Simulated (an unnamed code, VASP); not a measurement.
**Cross-check of TeWS (1T WSTe monolayer) between VASP and the unnamed code**

Wanted: the spread between two codes on one cell, functional and k mesh. Of the first pair: The structure shown is the start of the unnamed-code relaxation below; VASP solves that cell, so the two are compared at the walk's first step.

Program: the unnamed code. Level of theory: plane waves, with VASP 6.6.1 beside it; PBE. Results are calculated unless marked as measured.

### 1. The starting structure

The cell holds 3 atoms: 1 W, 1 S and 1 Te. Cell: a = 3.890 Å, b = 3.890 Å, c = 16.240 Å, α = 90.0°, β = 90.0°, γ = 120.0°. As first built, before any earlier steps moved the atoms or strained the cell (in the runner's words): own sheet built from covalent radii; start for a relaxation. Vacuum lies along c.

### 2. The unnamed code: relaxation, PBE

The unnamed code runs on its default PAW (the set named soft_2) files.

The two programs are compared at the cell with which this relaxation starts, whose forces are those of its first step.

Input file input.yaml:

```yaml
crystal:
  lattice:
    - [3.88962, 0.0, 0.0]
    - [-1.94481, 3.36851, 0.0]
    - [0.0, 0.0, 16.24]
  atoms:
    - { symbol: W, position: [0.0, 0.0, 0.51138239] }
    - { symbol: S, position: [0.33333333, 0.66666667, 0.59407711] }
    - { symbol: Te, position: [0.66666667, 0.33333333, 0.39454051] }
kpoints:
  mp_grid: { grid: [5, 5, 1] }
scf:
  occupations: { method: fermi_dirac, width: 0.05 }
  max_iter: 100
hamiltonian:
  xc: pbe
relax:
  adjacent_minimum: "off"
  f_tol: 0.05
  max_steps: 40
  cell: { fix: [c, alpha, beta] }
```

Launch:

```sh
$ dft run input.yaml --threads 4 --pin off --max-ram 10240MiB --backend cpu --events-out ev --progress --plain --runs-dir out
```

Numbers of over 12 decimals in the logs are rounded to 6 here.

The program printed:

```text
Engine: dft, aarch64-unknown-linux-gnu
Pseudopotentials: kind: paw
Pseudopotential: W, paw, valence charge 14, recommended cutoff 420 eV (normal), W.paw
Pseudopotential: S, paw, valence charge 6, recommended cutoff 420 eV (normal), S.paw
Pseudopotential: Te, paw, valence charge 16, recommended cutoff 420 eV (normal), Te.paw
Functional definition: PBE
  parameter kappa = 0.804
  parameter beta = 0.066725
  exchange = pbe_x(kappa = kappa, mu = beta*pi^2/3)
  correlation = pbe_c(beta = beta)
Crystal: 3 atoms, lattice volume = 212.780 Å³
Basis set: ecut = 420 eV, 4183 PW (Γ), exchange–correlation on 54×54×240 points (8 copies of the dense FFT grid, shifted against one another)
Bands: 22, of which v1, the nominal top of the filled ones, is band 18 counted from 1 (17 counted from 0)
Symmetry: 6 space group operations
Space group: P3m1 (ITA 156), of the structure as read, at distance tolerance 6.0e-5 Å
k-points: 5 of 25 (time reversal used)
Non-local potential: W, projectors of the file, l = 0: 3, l = 1: 2, l = 2: 2, l = 3: 1
Non-local potential: S, projectors of the file, l = 0: 2, l = 1: 2, l = 2: 2
Non-local potential: Te, projectors of the file, l = 0: 2, l = 1: 2, l = 2: 2, l = 3: 2
PAW form: soft (Blöchl's): semilocal exchange-correlation on the pseudo side does not see the compensation charge
PAW one-centre angular grid: W, 590 points (default); XC on 64 Gauss nodes
PAW one-centre angular grid: S, 110 points (default); XC on 64 Gauss nodes
PAW one-centre angular grid: Te, 590 points (default); XC on 64 Gauss nodes
Initial density: superposition of atomic densities (neutral atoms: chi_scale 0, normalization atom), corrected by the library's trained network
Initial wavefunctions: pseudopotential atomic-orbital guess
Functional: x = pbe(κ = 0.804, μ = 0.219515), c = pbe(β = 0.066725)
SCF iter   1: F=—  HF=-18266.132113 eV  |F-HF|=—  |Δ(HF+E_count)|=         —  Δρ=3.31e-3  dr2=2.52e-2  ethr=1.77e-3  ⟨swp⟩=8.0  Hψ=578  notcnv=0
preconditioner: auto → LDOS  [insulator: Δε(μ)=0.325 eV  Ē_g=6.282 eV  σ=0.050 eV  W_gap=0.84  n_scr=40 (ndim 8)  ℏωp=10.8 eV  f_vac=0.591  D(μ)=1.45/eV (n_scr^D=4)  ε∞_Penn≈4.0  β→1.0]
SCF iter   2: F=—  HF=-18266.133457 eV  |F-HF|=—  |Δ(HF+E_count)|=   1.34e-3  Δρ=1.05e-3  dr2=1.04e-2  ethr=7.01e-5  ⟨swp⟩=2.2  Hψ=216  notcnv=0
SCF iter   3: F=—  HF=-18266.132453 eV  |F-HF|=—  |Δ(HF+E_count)|=   1.00e-3  Δρ=4.01e-4  dr2=1.37e-3  ethr=2.88e-5  ⟨swp⟩=2.2  Hψ=154  notcnv=0
SCF iter   4: F=—  HF=-18266.132335 eV  |F-HF|=—  |Δ(HF+E_count)|=   1.18e-4  Δρ=1.08e-4  dr2=8.24e-5  ethr=3.81e-6  ⟨swp⟩=2.0  Hψ=115  notcnv=0
SCF iter   5: F=—  HF=-18266.132336 eV  |F-HF|=—  |Δ(HF+E_count)|=   8.71e-7  Δρ=1.63e-5  dr2=1.39e-6  ethr=2.29e-7  ⟨swp⟩=2.0  Hψ=138  notcnv=0
SCF iter   6: F=—  HF=-18266.132336 eV  |F-HF|=—  |Δ(HF+E_count)|=   5.62e-7  Δρ=6.13e-6  dr2=1.51e-7  ethr=3.86e-9  ⟨swp⟩=2.2  Hψ=182  notcnv=0
SCF iter   7: F=-18266.132336 eV  HF=-18266.132336 eV  |F-HF|=2.92e-9  |Δ(HF+E_count)|=   9.06e-8  Δρ=2.15e-6  dr2=1.48e-8  ethr=2.78e-10  ⟨swp⟩=5.8  Hψ=405  notcnv=0
SCF 1 converged in 7 iterations: F = -18266.132336 eV  dr2 = 1.48e-8
  greatest PAW one-centre occupation: 1.000 electrons in one spin orbital (limit 2), on the W atom at site 0 (counted from 0), in its partial waves of l = 0
relax step   1: F+E_penalty+E_count = -18266.13233616 eV  Δ(F+E_penalty+E_count) = +0.000e0 eV  max|allowed force component| = 1.819e0 eV/Å  Δτ_max = 0.0000 Å  P = -5.927 GPa  Ω = 212.780 Å³  fix = [c, alpha, beta]  reactions: c -4.203 GPa  (7 SCF iters, dr2 threshold 1.00e-7 eV, accepted)
[...]
relax step   5: F+E_penalty+E_count = -18267.46366570 eV  Δ(F+E_penalty+E_count) = +2.358e-3 eV  max|allowed force component| = 2.660e-1 eV/Å  Δτ_max = 0.0611 Å  P = +0.254 GPa  Ω = 152.856 Å³  energy of the carried Pulay correction = +3.542e-3 eV  fix = [c, alpha, beta]  (8 SCF iters, dr2 threshold 3.00e-7 eV, rejected (line search))
[...]
relax step   6: F+E_penalty+E_count = -18267.47583726 eV  Δ(F+E_penalty+E_count) = -9.813e-3 eV  max|allowed force component| = 2.603e-2 eV/Å  Δτ_max = 0.0247 Å  P = -0.020 GPa  Ω = 156.950 Å³  energy of the carried Pulay correction = +3.263e-3 eV  fix = [c, alpha, beta]  reactions: c +0.027 GPa  (11 SCF iters, accepted)
[...]
relax step   7: F+E_penalty+E_count = -18267.47382090 eV  Δ(F+E_penalty+E_count) = +2.016e-3 eV  max|allowed force component| = 2.559e-2 eV/Å  Δτ_max = 0.0000 Å  P = -0.024 GPa  Ω = 156.950 Å³  fix = [c, alpha, beta]  reactions: c +0.026 GPa  stress off target by 4.93e-2 GPa on what of the cell is left free  SCF on the basis re-selected at this cell (its energy is not comparable with the rows above)  (9 SCF iters)
basis re-selected at this cell: Δ(F+E_penalty+E_count) = +2.016e-3 eV, ΔP = -0.004 GPa vs the last step (what re-selecting the basis moved, of the pressure what is left beyond the Pulay correction that the steps carried, after the strain that the cell walked since its last selection, with what the two solves' SCF thresholds leave and, on support functions, any second-order correction that the steps lacked; it is no measure of the basis error at this ecutwfc). The dense FFT grid was sized anew with the basis: this SCF ran on 24×24×120 points, the steps before it on 27×27×120, so part of this shift can come from that change (see relax.cell in the input reference). [rest of the remark cut]
SCF converged after 9 iterations
Free energy (F): -18267.473821 eV
Harris-Foulkes:  -18267.473821 eV  (|F-HF|=1.09e-11)
Internal energy: -18267.473704 eV  (E = F + TS)
E sigma→0 (E₀):  -18267.473763 eV
Entropy (-TS):   -0.000117 eV (-0.039 meV/atom)
Fermi energy:    2.588236 eV
--- Per-component energies (eV) ---
  E_band       = -763.735703
  E_kinetic    = 738.491127
  E_local      = -18019.567573  (includes V_loc(G=0)·N_el)
  E_nonlocal   = -280.416356
  E_hartree    = 8869.434092
  E_xc         = -488.216987
  E_vxc        = -430.276437  (∫ρ·V_xc dr)
  E_paw        = -13825.716587  (= ΣΔE_a)
  E_vpaw       = -510.834402  (= ΣTr[D̂ρ^β])
  E_aug_tail   = -0.000256  (compensation charges beyond the density's cutoff)
  E_ewald      = 4738.518837
  E_smearing   = -0.000117  (= −TS)
  E_closure    = 0.000000  (closes the sum)
  Σ components = -18267.473821   (vs F -18267.473821, Δ=0.00e0)
--- Forces (eV/Å), atoms counted from 1 ---
  atom   1  W      0.00000000    -0.00000000    -0.02558626
  atom   2  S     -0.00000000     0.00000000     0.02391017
  atom   3  Te    -0.00000000     0.00000000     0.00167577
  max |Σ_I F_I| component: 3.21e-7 eV/Å
--- Stress (GPa, compression-positive) ---
       -0.049271       0.000000      -0.000000
        0.000000      -0.049271       0.000000
        0.000000       0.000000       0.026397
  P = ⅓ Tr σ = -0.0240 GPa (-0.240 kbar)
--- Relaxed structure (6 steps of the walk, 5 accepted, 1 SCFs on fresh bases) ---
  F+E_penalty+E_count = -18267.47382090 eV   max|allowed force component| = 2.559e-2 eV/Å   (the final SCF, on the basis selected at the relaxed cell)
  cell:  # Å, volume = 156.9499 Å³
    - [3.340583, 0, 0]
    - [-1.670291, 2.893029, 0]
    - [0, 0, 16.24]
  atoms:
    - { symbol: W, position: [0, 0, 0.511385] }
    - { symbol: S, position: [0.333333, 0.666667, 0.600734] }
    - { symbol: Te, position: [0.666667, 0.333333, 0.387881] }
```

It took 4.6 s on 4 threads of Arm Neoverse V2, shared host; peak memory 0.47 GiB.

Reading the cycles: dr2 is the Hartree energy of the density residual (eV), the measure of convergence; HF is the Harris–Foulkes estimate of the energy, which meets the free energy F at convergence.

### 3. VASP: single point, PBE, start cell, pair 1

The same cell, functional, mesh and smearing now go to VASP, with its own data sets.

Lines of VASP's logs that name or quote its potential files are left out.

Input file INCAR:

```
SYSTEM = TeWS
PREC = Accurate
ENCUT = 520
EDIFF = 1E-06
NELM = 120
ISMEAR = -1
SIGMA = 0.05
LREAL = .FALSE.
ALGO = Normal
GGA = PE
NBANDS = 15
LASPH = .TRUE.
LORBIT = 11
LWAVE = .FALSE.
LCHARG = .FALSE.
ISIF = 2
GGA_COMPAT = .FALSE.
EFERMI = MIDGAP
```

Input file POSCAR:

```
TeWS
1.0
    3.8896200000      0.0000000000      0.0000000000
   -1.9448100000      3.3685100000      0.0000000000
    0.0000000000      0.0000000000     16.2400000000
W S Te
1 1 1
Direct
    0.0000000000      0.0000000000      0.5113823892
    0.3333333333      0.6666666667      0.5940770936
    0.6666666667      0.3333333333      0.3945405172
```

Input file KPOINTS:

```
Automatic mesh
0
Gamma
5 5 1
0 0 0
```

The projector-augmented-wave data sets are W, S and Te (PBE family, release 64).

Launch:

```sh
$ mpirun -np 1 vasp_std
```

The program printed:

```text
[banner, memory and clock lines left out]
running    1 mpi-ranks, on    1 nodes
 distrk:  each k-point on    1 cores,    1 groups
 distr:  one band on    1 cores,    1 groups

 POSCAR found type information on POSCAR W S Te
 POSCAR found :  3 types and       3 ions
 LDA part: xc-table for (Slater+PW92), standard interpolation
 POSCAR, INCAR and KPOINTS ok, starting setup
 FFT: planning ... GRIDC
 FFT: planning ... GRID_SOFT
 FFT: planning ... GRID
 WAVECAR not read
 entering main loop
       N       E                     dE             d eps       ncg     rms          rms(c)
DAV:   1     0.100554749851E+03    0.10055E+03   -0.55137E+03   150   0.857E+02
DAV:   2    -0.882494290910E+01   -0.10938E+03   -0.10327E+03   270   0.155E+02
DAV:   3    -0.210352985805E+02   -0.12210E+02   -0.12072E+02   199   0.571E+01
DAV:   4    -0.213493900331E+02   -0.31409E+00   -0.31303E+00   214   0.111E+01
DAV:   5    -0.213576328313E+02   -0.82428E-02   -0.82422E-02   201   0.180E+00    0.137E+01
DAV:   6    -0.200507698700E+02    0.13069E+01   -0.65896E+00   216   0.161E+01    0.775E+00
DAV:   7    -0.196816879126E+02    0.36908E+00   -0.26219E+00   185   0.118E+01    0.481E+00
DAV:   8    -0.194918712763E+02    0.18982E+00   -0.37506E-01   214   0.439E+00    0.843E-01
DAV:   9    -0.194913374638E+02    0.53381E-03   -0.44176E-02   220   0.131E+00    0.442E-01
DAV:  10    -0.194904309468E+02    0.90652E-03   -0.31682E-03   213   0.400E-01    0.346E-01
DAV:  11    -0.194893512200E+02    0.10797E-02   -0.23101E-03   206   0.325E-01    0.134E-01
DAV:  12    -0.194893091603E+02    0.42060E-04   -0.17645E-04   213   0.989E-02    0.674E-02
DAV:  13    -0.194892683113E+02    0.40849E-04   -0.23760E-05   220   0.313E-02    0.463E-02
DAV:  14    -0.194892363567E+02    0.31955E-04   -0.88589E-05   199   0.452E-02    0.210E-02
DAV:  15    -0.194892542866E+02   -0.17930E-04   -0.89267E-06   185   0.170E-02    0.214E-02
DAV:  16    -0.194892915380E+02   -0.37251E-04   -0.16671E-05   178   0.227E-02    0.124E-02
DAV:  17    -0.194893303754E+02   -0.38837E-04   -0.56423E-06   206   0.112E-02    0.104E-02
DAV:  18    -0.194893720772E+02   -0.41702E-04   -0.13773E-06   175   0.618E-03    0.648E-03
DAV:  19    -0.194893890682E+02   -0.16991E-04   -0.13093E-06   181   0.757E-03    0.339E-03
DAV:  20    -0.194894018073E+02   -0.12739E-04   -0.36438E-07   145   0.475E-03    0.262E-03
DAV:  21    -0.194894115243E+02   -0.97170E-05   -0.49347E-07   175   0.308E-03    0.160E-03
DAV:  22    -0.194894132236E+02   -0.16993E-05   -0.53614E-08   159   0.149E-03    0.878E-04
DAV:  23    -0.194894146845E+02   -0.14609E-05   -0.58556E-08   138   0.821E-04    0.487E-04
DAV:  24    -0.194894150511E+02   -0.36660E-06   -0.16638E-08   166   0.450E-04
   1 F= -.19489415E+02 E0= -.19482940E+02  d E =-.129492E-01
```

(Part 1 of 2 ends here.)

[Lines on the potential files, build, host, timing and source positions are cut from VASP's logs without a mark.]

[Logs are printed without paths, hosts, clocks, repeated set-up lines and the standing remarks that a program may print on its own settings, such as how far it seeks lower states.]

[Hosts, paths, dates, database ids (printed as entryN), source tags and the programs' standing remarks are cut or masked in the printed files.]

[VASP runs that did not converge can be left out without a line of their own.]
